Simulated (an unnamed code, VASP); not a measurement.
# Cross-check of W2CF2 (W2CF2 MXene monolayer) between VASP and the unnamed code

Wanted: the spread between two codes on one cell, functional and k mesh. The cell is taken from a series of runs on this material, whose earlier steps may have relaxed, scaled, displaced or heated it; both programs get it as it stands.

Calculated with the unnamed code; plane waves, with VASP 6.6.1 beside it; PBE with D3(BJ).

**1. The starting structure**

The cell holds 5 atoms: 2 F, 2 W and 1 C. Its edges and angles: a = 3.291 Å, b = 3.291 Å, c = 22.564 Å, α = 90.0°, β = 90.0°, γ = 120.0°. Vacuum lies along c.

**2. The unnamed code: single point, PBE with D3(BJ)**

The unnamed code runs on its PAW soft_1 files.

A single point takes one fixed geometry, so differences don't come from the geometry; what else differs is listed under the comparison.

input.yaml

```yaml
crystal:
  lattice:
    - [3.2905098221, 0.0, 0.0]
    - [-1.6452549111, 2.8496650974, 0.0]
    - [0.0, 0.0, 22.5637472915]
  atoms:
    - { symbol: F, position: [0.3333333333, 0.6666666667, 0.3988699166] }
    - { symbol: W, position: [0.6666666667, 0.3333333333, 0.4589301032] }
    - { symbol: C, position: [0.0, 0.0, 0.5] }
    - { symbol: W, position: [0.3333333333, 0.6666666667, 0.5410698968] }
    - { symbol: F, position: [0.6666666667, 0.3333333333, 0.6011300834] }
kpoints:
  mp_grid: { grid: [18, 18, 1] }
  band_path:
    path: [[0, 0, 0], [0.5, 0, 0], [0.33333333, 0.33333333, 0], [0, 0, 0]]
    npoints: 16
hamiltonian:
  xc: pbe
  dispersion: d3bj
  pseudopotentials: { kind: paw, paw: { folder: soft_1 } }
scf:
  occupations: { method: fermi_dirac, width: 0.02585 }
  convergence: { dr2_threshold: 1.0e-10 }
efield:
  axis: 3
  dipole_correction: true
  ramp_position: 0.97
  ramp_width: 0.06
  amplitude: 0
output:
  dos: { projected: true, e_range: [-6, 5] }
  write_potential: true
  write_density: true
  volumetric_format: npy
  elf: true
```

Started as:

```sh
$ dft run input.yaml --threads 2 --pin off --max-ram 3072MiB --backend cpu --events-out ev --progress --plain --runs-dir out
```

Numbers of over 12 decimals in the logs are rounded to 6 here.

What it wrote:

```text
Engine: dft, aarch64-unknown-linux-gnu
Pseudopotentials: kind: paw
Pseudopotential: F, paw, valence charge 7, recommended cutoff 420 eV (normal), soft_1/F.paw
Pseudopotential: W, paw, valence charge 14, recommended cutoff 420 eV (normal), soft_1/W.paw
Pseudopotential: C, paw, valence charge 4, recommended cutoff 420 eV (normal), soft_1/C.paw
Functional definition: PBE
  parameter kappa = 0.804
  parameter beta = 0.066725
  exchange = pbe_x(kappa = kappa, mu = beta*pi^2/3)
  correlation = pbe_c(beta = beta)
Crystal: 5 atoms, lattice volume = 211.577 Å³
Basis set: ecut = 420 eV, 4227 PW (Γ)
Bands: 28, of which v1, the nominal top of the filled ones, is band 23 counted from 1 (22 counted from 0)
Symmetry: 6 space group operations
k-points: 37 of 324 (time reversal used)
Non-local potential: F, projectors of the file, l = 0: 2, l = 1: 2, l = 2: 1
Non-local potential: W, projectors of the file, l = 0: 3, l = 1: 2, l = 2: 2, l = 3: 1
Non-local potential: C, projectors of the file, l = 0: 2, l = 1: 2, l = 2: 1
PAW form: soft (Blöchl's): semilocal exchange-correlation on the pseudo side does not see the compensation charge
PAW one-centre angular grid: F, 110 points (default); XC on 64 Gauss nodes
PAW one-centre angular grid: W, 590 points (default); XC on 64 Gauss nodes
PAW one-centre angular grid: C, 110 points (default); XC on 64 Gauss nodes
Initial density: superposition of atomic densities (neutral atoms: chi_scale 0, normalization atom)
Initial wavefunctions: pseudopotential atomic-orbital guess
Functional: x = pbe(κ = 0.804, μ = 0.219515), c = pbe(β = 0.066725)
SCF iter   1: F=—  HF=-22643.092400 eV  |F-HF|=—  |Δ(HF+E_count)|=         —  Δρ=6.95e-2  dr2=1.58e1  ethr=3.10e-3  p=0.000 e·Å  D=1.53e-14 V/Å  ΔV_dip=-0.00 eV  dr2_dipole=5.38e-8  V_vac-E_F(+/−)=6.22/6.22 eV  ⟨swp⟩=9.6  Hψ=5896  notcnv=0
efield: sawtooth ramp at fractional position 0.9700 (set: `efield.ramp_position`, or a place that a band, a saddle search or an elastic batch's reference lends), width 0.0600; the density the first Hamiltonian is built on has a dipole p = 0.000 e·Å; the dipole correction subtracts the counter field D = 1.53e-14 V/Å, which shifts the + side's vacuum level by -0.00 eV against the − side's; the planar-averaged density in the ramp window peaks in size at 4.6e-7 e/Å³
preconditioner: auto → none  [insulator: Δε(μ)=0.204 eV  Ē_g=8.949 eV  σ=0.026 eV  W_gap=0.96  n_scr=14 (ndim 8)  ℏωp=13.0 eV  f_vac=0.690  D(μ)=0.09/eV (n_scr^D=0)  ε∞_Penn≈3.1]
SCF iter   2: F=—  HF=-22640.550689 eV  |F-HF|=—  |Δ(HF+E_count)|=    2.54e0  Δρ=4.77e-2  dr2=6.74e0  ethr=3.10e-3  p=-0.000 e·Å  D=-1.52e-4 V/Å  ΔV_dip=0.00 eV  dr2_dipole=1.54e-5  V_vac-E_F(+/−)=3.46/3.46 eV  ⟨swp⟩=4.0  Hψ=3045  notcnv=0  defer=15
preconditioner: auto → LDOS  [metal: Δε(μ)=0.024 eV  Ē_g=7.453 eV  σ=0.026 eV  W_gap=0.22  n_scr=14 (ndim 8)  ℏωp=13.0 eV  f_vac=0.698  D(μ)=1.88/eV (n_scr^D=8)  β→1.0]
SCF iter   3: F=—  HF=-22638.834149 eV  |F-HF|=—  |Δ(HF+E_count)|=    1.72e0  Δρ=8.17e-3  dr2=7.33e-2  ethr=3.10e-3  p=-0.000 e·Å  D=-4.37e-5 V/Å  ΔV_dip=0.00 eV  dr2_dipole=1.31e-6  V_vac-E_F(+/−)=4.57/4.57 eV  ⟨swp⟩=3.9  Hψ=2871  notcnv=0  defer=7
SCF iter   4: F=—  HF=-22638.846855 eV  |F-HF|=—  |Δ(HF+E_count)|=   1.27e-2  Δρ=6.15e-3  dr2=7.01e-2  ethr=1.59e-4  p=-0.000 e·Å  D=-1.66e-4 V/Å  ΔV_dip=0.00 eV  dr2_dipole=4.82e-5  V_vac-E_F(+/−)=4.30/4.29 eV  ⟨swp⟩=3.2  Hψ=2317  notcnv=0  defer=8
SCF iter   5: F=—  HF=-22638.833142 eV  |F-HF|=—  |Δ(HF+E_count)|=   1.37e-2  Δρ=7.92e-4  dr2=6.98e-4  ethr=1.52e-4  p=0.000 e·Å  D=3.77e-5 V/Å  ΔV_dip=-0.00 eV  dr2_dipole=1.46e-5  V_vac-E_F(+/−)=4.36/4.36 eV  ⟨swp⟩=2.0  Hψ=1765  notcnv=0  defer=8
SCF iter   6: F=—  HF=-22638.833516 eV  |F-HF|=—  |Δ(HF+E_count)|=   3.74e-4  Δρ=2.78e-4  dr2=3.78e-4  ethr=1.52e-6  p=-0.000 e·Å  D=-1.26e-4 V/Å  ΔV_dip=0.00 eV  dr2_dipole=4.33e-5  V_vac-E_F(+/−)=4.37/4.36 eV  ⟨swp⟩=3.3  Hψ=2344  notcnv=0  defer=8
SCF iter   7: F=—  HF=-22638.833650 eV  |F-HF|=—  |Δ(HF+E_count)|=   1.33e-4  Δρ=2.47e-4  dr2=6.38e-4  ethr=8.22e-7  p=0.000 e·Å  D=1.66e-4 V/Å  ΔV_dip=-0.00 eV  dr2_dipole=8.51e-5  V_vac-E_F(+/−)=4.36/4.37 eV  ⟨swp⟩=1.8  Hψ=1140  notcnv=0  defer=8
SCF iter   8: F=—  HF=-22638.833653 eV  |F-HF|=—  |Δ(HF+E_count)|=   3.54e-6  Δρ=4.30e-5  dr2=4.72e-6  ethr=8.22e-7  p=0.000 e·Å  D=2.36e-7 V/Å  ΔV_dip=-0.00 eV  dr2_dipole=4.57e-8  V_vac-E_F(+/−)=4.36/4.36 eV  ⟨swp⟩=1.0  Hψ=1029  notcnv=0  defer=8
SCF iter   9: F=—  HF=-22638.833661 eV  |F-HF|=—  |Δ(HF+E_count)|=   8.04e-6  Δρ=1.35e-5  dr2=7.89e-7  ethr=1.03e-8  p=-0.000 e·Å  D=-1.06e-5 V/Å  ΔV_dip=0.00 eV  dr2_dipole=7.28e-8  V_vac-E_F(+/−)=4.36/4.36 eV  ⟨swp⟩=2.8  Hψ=1998  notcnv=0  defer=8
SCF iter  10: F=—  HF=-22638.833568 eV  |F-HF|=—  |Δ(HF+E_count)|=   9.33e-5  Δρ=3.09e-6  dr2=4.38e-8  ethr=1.71e-9  p=-0.000 e·Å  D=-2.55e-6 V/Å  ΔV_dip=0.00 eV  dr2_dipole=3.98e-9  V_vac-E_F(+/−)=4.36/4.36 eV  ⟨swp⟩=2.0  Hψ=1471  notcnv=0  defer=8
SCF iter  11: F=—  HF=-22638.833568 eV  |F-HF|=—  |Δ(HF+E_count)|=   3.74e-8  Δρ=8.17e-7  dr2=9.67e-10  ethr=9.51e-11  p=-0.000 e·Å  D=-3.77e-7 V/Å  ΔV_dip=0.00 eV  dr2_dipole=1.92e-13  V_vac-E_F(+/−)=4.36/4.36 eV  ⟨swp⟩=2.1  Hψ=1584  notcnv=0  defer=8
SCF iter  12: F=—  HF=-22638.833568 eV  |F-HF|=—  |Δ(HF+E_count)|=   4.49e-9  Δρ=2.86e-7  dr2=1.49e-10  ethr=1.00e-12  p=-0.000 e·Å  D=-1.71e-7 V/Å  ΔV_dip=0.00 eV  dr2_dipole=1.89e-13  V_vac-E_F(+/−)=4.36/4.36 eV  ⟨swp⟩=6.6  Hψ=4139  notcnv=0
SCF iter  13: F=-22638.833568 eV  HF=-22638.833568 eV  |F-HF|=1.46e-11  |Δ(HF+E_count)|=  2.18e-10  Δρ=9.78e-8  dr2=1.61e-11  ethr=1.00e-12  p=-0.000 e·Å  D=-3.75e-8 V/Å  ΔV_dip=0.00 eV  dr2_dipole=8.18e-13  V_vac-E_F(+/−)=4.36/4.36 eV  ⟨swp⟩=3.0  Hψ=2234  notcnv=0
SCF 1 converged in 13 iterations: F = -22638.833568 eV  dr2 = 1.61e-11
  greatest PAW one-centre occupation: 0.999 electrons in one spin orbital (limit 2), on the W atom at site 1 (counted from 0), in its partial waves of l = 0
NSCF: frozen V_eff on 49 k-points
efield: sawtooth ramp at fractional position 0.9700 (kept from the solve that this one continues, or follows in the run), width 0.0600; the density the first Hamiltonian is built on has a dipole p = -0.000 e·Å; the dipole correction subtracts the counter field D = -3.75e-8 V/Å, which shifts the + side's vacuum level by +0.00 eV against the − side's; the planar-averaged density in the ramp window peaks in size at 5.4e-7 e/Å³
WARN: The output density's exchange-correlation potential varies sharply where the density is thin. Do not read a vacuum level from v_tot or v_xc, or from such a field of the output density. On a cell that repeats whose density bears no net charge and no dipole along the vacuum's axis use v_es (v_loc + v_h of the components); under efield.dipole_correction with no amplitude use v_es + v_field, which holds any externa [...]
SCF converged after 13 iterations
Free energy (F): -22638.833568 eV
Harris-Foulkes:  -22638.833568 eV  (|F-HF|=1.46e-11)
Internal energy: -22638.831522 eV  (E = F + TS)
E sigma→0 (E₀):  -22638.832545 eV
Entropy (-TS):   -0.002046 eV (-0.409 meV/atom)
Fermi energy:    1.256218 eV
Dipole field:    D = 0.000001 V/Å  (p = 0.000001 e·Å, saw-weighted, corrected)
Work function:   Φ+ = 4.3611 eV   Φ− = 4.3611 eV
Levels:          The Fermi level and band energies are counted from a zero that moves with the ramp; work functions are not
--- Per-component energies (eV) ---
  E_band       = -981.273254
  E_kinetic    = 1330.340293
  E_local      = -47744.979530  (includes V_loc(G=0)·N_el)
  E_nonlocal   = 148.009324
  E_hartree    = 23239.810774
  E_xc         = -735.973273
  E_vxc        = -717.643409  (∫ρ·V_xc dr)
  E_paw        = -17664.831989  (= ΣΔE_a)
  E_vpaw       = -476.623101  (= ΣTr[D̂ρ^β])
  E_aug_tail   = 0.001723  (compensation charges beyond the density's cutoff)
  E_efield     = 0.000000  (sawtooth field / dipole correction)
  E_vefield    = 0.000000  (∫n·V_field dr)
  E_ewald      = 18789.777460
  E_disp       = -0.986305  (pairwise vdW)
  E_smearing   = -0.002046  (= −TS)
  E_closure    = 0.000000  (closes the sum)
  Σ components = -22638.833568   (vs F -22638.833568, Δ=0.00e0)
--- Band table (eV; the first three rows and the last of 37) ---
  k-point 0: bands = [... 19 lower, -4.1100, -2.1105, -2.1105, 0.7982, 1.1382, 2.2135, 2.2135, 3.1304, ... 1 higher]
  k-point 1: bands = [... 19 lower, -4.0975, -2.1377, -2.0434, 0.8265, 1.2749, 2.1187, 2.2129, 2.8648, ... 1 higher]
  k-point 2: bands = [... 19 lower, -4.0667, -2.2127, -1.8551, 0.8560, 1.5904, 1.9801, 2.2180, 2.5459, ... 1 higher]
  k-point 36: bands = [... 19 lower, -3.6525, -1.0050, -0.7755, -0.7755, 2.4726, 2.4726, 3.5812, 4.1660, ... 1 higher]
```

The job ended after 22 s (2 threads of Arm Neoverse V1, shared host; peak memory 0.55 GiB).

**3. VASP: single point, PBE with D3(BJ)**

The same cell, functional, mesh and smearing now go to VASP, with its own data sets.

Lines of VASP's logs that name or quote its potential files are left out.

INCAR

```
SYSTEM = W2CF2
PREC = Accurate
ENCUT = 520
EDIFF = 1E-06
NELM = 120
ISMEAR = -1
SIGMA = 0.02585
LREAL = .FALSE.
ALGO = Normal
GGA = PE
IVDW = 12
NBANDS = 21
LASPH = .TRUE.
LORBIT = 11
LWAVE = .FALSE.
LCHARG = .FALSE.
ISIF = 2
LDIPOL = .TRUE.
IDIPOL = 3
DIPOL = 0.5 0.5 0.5
LVHAR = .TRUE.
GGA_COMPAT = .FALSE.
NELMDL = -8
KPAR = 2
```

POSCAR

```
W2CF2
1.0
    3.2905098221      0.0000000000      0.0000000000
   -1.6452549111      2.8496650974      0.0000000000
    0.0000000000      0.0000000000     22.5637472915
F W C
2 2 1
Direct
    0.3333333333      0.6666666667      0.3988699166
    0.6666666667      0.3333333333      0.6011300834
    0.6666666667      0.3333333333      0.4589301032
    0.3333333333      0.6666666667      0.5410698968
    0.0000000000      0.0000000000      0.5000000000
```

KPOINTS

```
Automatic mesh
0
Gamma
18 18 1
0 0 0
```

Potentials, in the order of the species: F, W and C (PBE family, release 64).

Started as:

```sh
$ mpirun -np 2 vasp_std
```

What it wrote:

```text
[banner, memory and clock lines left out]
running    2 mpi-ranks, on    1 nodes
 distrk:  each k-point on    1 cores,    2 groups
 distr:  one band on    1 cores,    1 groups

 POSCAR found type information on POSCAR F W C
 POSCAR found :  3 types and       5 ions
 LDA part: xc-table for (Slater+PW92), standard interpolation
 POSCAR, INCAR and KPOINTS ok, starting setup
 FFT: planning ... GRIDC
 FFT: planning ... GRID_SOFT
 FFT: planning ... GRID
 WAVECAR not read
 entering main loop
       N       E                     dE             d eps       ncg     rms          rms(c)
DAV:   1     0.260864808590E+03    0.26086E+03   -0.12341E+04  1578   0.113E+03
DAV:   2    -0.168257909555E+02   -0.27769E+03   -0.26616E+03  2330   0.285E+02
DAV:   3    -0.483964628504E+02   -0.31571E+02   -0.30936E+02  1907   0.108E+02
DAV:   4    -0.492920661413E+02   -0.89560E+00   -0.88923E+00  2275   0.193E+01
DAV:   5    -0.493059648620E+02   -0.13899E-01   -0.13888E-01  2074   0.212E+00
DAV:   6    -0.493064520970E+02   -0.48724E-03   -0.48714E-03  2253   0.335E-01
DAV:   7    -0.493064699326E+02   -0.17836E-04   -0.17835E-04  2108   0.564E-02
DAV:   8    -0.493064708225E+02   -0.88988E-06   -0.88958E-06  2189   0.117E-02    0.409E+01
DAV:   9    -0.429816573469E+02    0.63248E+01   -0.30255E+01  2081   0.303E+01    0.150E+01
DAV:  10    -0.428476994704E+02    0.13396E+00   -0.20480E+00  2088   0.118E+01    0.708E+00
DAV:  11    -0.427946572982E+02    0.53042E-01   -0.29088E-01  2020   0.427E+00    0.441E-01
DAV:  12    -0.427940320443E+02    0.62525E-03   -0.18722E-02  1892   0.109E+00    0.285E-01
DAV:  13    -0.427937005840E+02    0.33146E-03   -0.85145E-03  2023   0.685E-01    0.160E-01
DAV:  14    -0.427932681854E+02    0.43240E-03   -0.19689E-03  1923   0.380E-01    0.438E-02
DAV:  15    -0.427931807021E+02    0.87483E-04   -0.80061E-04  1936   0.161E-01    0.304E-02
DAV:  16    -0.427931687856E+02    0.11917E-04   -0.10228E-04  2180   0.665E-02    0.168E-02
DAV:  17    -0.427933407831E+02   -0.17200E-03   -0.60868E-05  1870   0.612E-02    0.201E-02
DAV:  18    -0.427935558459E+02   -0.21506E-03   -0.19396E-05  2034   0.233E-02    0.115E-02
DAV:  19    -0.427936330198E+02   -0.77174E-04   -0.52816E-06  1984   0.124E-02    0.422E-03
DAV:  20    -0.427936871526E+02   -0.54133E-04   -0.23649E-06  1505   0.897E-03    0.341E-03
DAV:  21    -0.427937128049E+02   -0.25652E-04   -0.70109E-07  1463   0.435E-03    0.153E-03
DAV:  22    -0.427937159509E+02   -0.31460E-05   -0.16652E-07  1201   0.302E-03    0.503E-04
DAV:  23    -0.427937191476E+02   -0.31968E-05   -0.16272E-07  1205   0.252E-03    0.998E-04
DAV:  24    -0.427937194707E+02   -0.32307E-06   -0.27625E-08  1102   0.112E-03
   1 F= -.43779920E+02 E0= -.43779123E+02  d E =-.159381E-02
```

Hardware: 2 MPI ranks of Intel Xeon 6975P-C (Granite Rapids), shared host.

Parts of OUTCAR (step 3):

```text
ion  position               nearest neighbor table
   1  0.333  0.667  0.399-   3 2.33   3 2.33   3 2.33
   2  0.667  0.333  0.601-   4 2.33   4 2.33   4 2.33
   3  0.667  0.333  0.459-   5 2.11   5 2.11   5 2.11   1 2.33   1 2.33   1 2.33   4 2.65   4 2.65
                             4 2.65
   4  0.333  0.667  0.541-   5 2.11   5 2.11   5 2.11   2 2.33   2 2.33   2 2.33   3 2.65   3 2.65
                             3 2.65
   5  0.000  0.000  0.500-   3 2.11   4 2.11   3 2.11   4 2.11   3 2.11   4 2.11

  LATTYP: Found a hexagonal cell.
 ALAT       =     3.2905098221
 C/A-ratio  =     6.8572192491

 Subroutine GETGRP returns: Found 12 space group operations
 (whereof 12 operations were pure point group operations)

The static configuration has the point symmetry D_3d.

 Found     37 irreducible k-points:

   k-points           NKPTS =     37   k-points in BZ     NKDIM =     37   number of bands    NBANDS=     21

   dimension x,y,z NGX =    24 NGY =   24 NGZ =  168
   dimension x,y,z NGXF=    48 NGYF=   48 NGZF=  336

   ENCUT  =  520.0 eV  38.22 Ry    6.18 a.u.   6.12  6.12 41.95*2*pi/ulx,y,z

   NELECT =      30.0000    total number of electrons

 k-points in reciprocal lattice and weights: Automatic mesh
   0.00000000  0.00000000  0.00000000       0.003
   0.05555556  0.00000000  0.00000000       0.019
   0.11111111  0.00000000  0.00000000       0.019
   0.16666667  0.00000000  0.00000000       0.019
   0.22222222 -0.00000000  0.00000000       0.019
   0.27777778  0.00000000  0.00000000       0.019
   0.33333333  0.00000000  0.00000000       0.019
   0.38888889  0.00000000  0.00000000       0.019
   0.44444444 -0.00000000  0.00000000       0.019
[...]
0.33333333  0.27777778  0.00000000       0.037
   0.33333333  0.33333333  0.00000000       0.006

 dipolmoment           0.000000      0.000000     -0.000000 electrons x Angstroem

 average (electrostatic) potential at core
       1 -83.0783       2 -83.0783       3 -48.1545       4 -48.1545       5 -57.1775

 E-fermi :  -1.3173

 k-point     1 :       0.0000    0.0000    0.0000
  band No.  band energies     occupation
    ...
     12      -6.6355      2.00000
     13      -4.6939      2.00000
     14      -4.6939      2.00000
     15      -1.7751      2.00000
     16      -1.4139      1.95345
     17      -0.3836      0.00000
     18      -0.3836      0.00000
     19       0.5452      0.00000
     20       0.5452      0.00000
     21       1.2000      0.00000

 k-point     2 :       0.0556    0.0000    0.0000
  band No.  band energies     occupation
    ...
     11      -6.8920      2.00000
     12      -6.6235      2.00000
     13      -4.7190      2.00000
     14      -4.6258      2.00000
     15      -1.7477      2.00000
     16      -1.2784      0.36406
     17      -0.4758      0.00000
     18      -0.3840      0.00000
     19       0.2892      0.00000
     20       0.5881      0.00000
    ...

 k-point     3 :       0.1111    0.0000    0.0000
  band No.  band energies     occupation
    ...
     11      -6.9844      2.00000
     12      -6.5945      2.00000
     13      -4.7897      2.00000
     14      -4.4350      2.00000
     15      -1.7199      2.00000
     16      -0.9721      0.00000
     17      -0.6042      0.00000
     18      -0.3786      0.00000
     19      -0.0263      0.00000
     20       0.7041      0.00000
    ...

 Edisp (eV)   -0.98620

  Total      -0.32603    -0.32603    -0.57854     0.00000     0.00000     0.00000
  in kB      -2.46884    -2.46884    -4.38102     0.00000     0.00000     0.00000
  external pressure =       -3.11 kB  Pullay stress =        0.00 kB

  energy-cutoff  :      520.00
  volume of cell :      211.58
      direct lattice vectors                 reciprocal lattice vectors
     3.290509822  0.000000000  0.000000000     0.303904274  0.175459215  0.000000000
    -1.645254911  2.849665097  0.000000000     0.000000000  0.350918429  0.000000000
     0.000000000  0.000000000 22.563747292     0.000000000  0.000000000  0.044318880

 POSITION                                       TOTAL-FORCE (eV/Angst)
 -----------------------------------------------------------------------------------
     -0.00000      1.89978      9.00000         0.000000      0.000000      0.043517
      1.64525      0.94989     13.56375         0.000000      0.000000     -0.043517
      1.64525      0.94989     10.35518        -0.000000      0.000000      0.146739
     -0.00000      1.89978     12.20856        -0.000000      0.000000     -0.146739
      0.00000      0.00000     11.28187        -0.000000      0.000000      0.000000
 -----------------------------------------------------------------------------------
    total drift:                                0.000000      0.000000     -0.000000

  FREE ENERGIE OF THE ION-ELECTRON SYSTEM (eV)
  ---------------------------------------------------
  free  energy   TOTEN  =       -43.7799203248 eV

  energy  without entropy=      -43.7783265121  energy(sigma->0) =      -43.77912342

 vacuum level on the upper side and lower side of the slab         3.101         3.101

 total charge
# of ion       s       p       d       tot
------------------------------------------
    1        1.740   4.315   0.000   6.055
    2        1.740   4.315   0.000   6.055
    3        0.556   0.601   4.374   5.530
    4        0.556   0.601   4.374   5.530
    5        0.859   1.649   0.000   2.507
--------------------------------------------------
tot          5.450  11.480   8.747  25.678

[... 3 further parts left out ...]
```

**4. Comparison**

Known differences besides the potentials themselves: the data sets hold 46 valence electrons in the unnamed code (on its PAW soft_1 files) and 30 in VASP; the cutoff is 420 eV in the unnamed code and 520 eV in VASP. Total energies have different zeros and are not compared.

Both answers:

```csv
quantity,unnamed code,VASP,difference
"work function, lower of the two faces (eV)",4.36,4.42,-0.06
"work function, higher of the two faces (eV)",4.36,4.42,-0.06
```

Where the cell holds vacuum, a pressure given here is an average over it and none of the material.

**5. Results**

```yaml
difference_in_work_function_lower_of_the_two_faces_single_point_pbe_with_d3_bj: -0.057 eV
```

**Reading.** The difference in work function, lower of the two faces is -0.057 eV (single point, PBE with D3(BJ)). The data sets hold unlike numbers of valence electrons (46 in the unnamed code and 30 in VASP), so part of the differences may come from the potentials. How closely two codes agree says nothing of how well the functional describes the real material.

[Lines on the potential files, build, host, timing and source positions are cut from VASP's logs without a mark.]

[Logs are printed without paths, hosts, clocks, repeated set-up lines and the standing remarks that a program may print on its own settings, such as how far it seeks lower states.]

[Hosts, paths, dates, database ids (printed as entryN), source tags and the programs' standing remarks are cut or masked in the printed files.]

[VASP runs that did not converge can be left out without a line of their own.]
